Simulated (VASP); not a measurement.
Data:

```yaml
crystal:
  lattice:
    - [1.12475, -2.00597, 0.00000]
    - [1.12475, 2.00597, 0.00000]
    - [0.00000, 0.00000, 3.51769]
  atoms:
    - { symbol: Be, position: [0.33333, 0.66667, 0.25000] }
    - { symbol: Be, position: [0.69496, 0.36163, 0.75000] }
```

Computed with PBE GGA, VASP's PBE PAW potentials (set 64) (plane waves; VASP). Run with 400 eV cut-off, 17×17×9 Γ-centred mesh, first-order Methfessel-Paxton smearing of 0.10 eV, potentials Be.

Task: Predict the energy per atom (σ→0), largest force, band gap (on the k-mesh) with the smallest direct gap where there is one.

Result: 
```
Property                                                     Value
------------------------  ----------------------------------------
band gap (on the k-mesh)  none (metal, semimetal or under 0.01 eV)
energy per atom (σ→0)                               -3.755 eV/atom
largest force                                           0.255 eV/Å
```

The absolute energy has meaning only against runs of the same code, potentials and settings.

The compound is Be in the hcp structure. The cell was not relaxed at this level, atoms are displaced from their ideal sites.
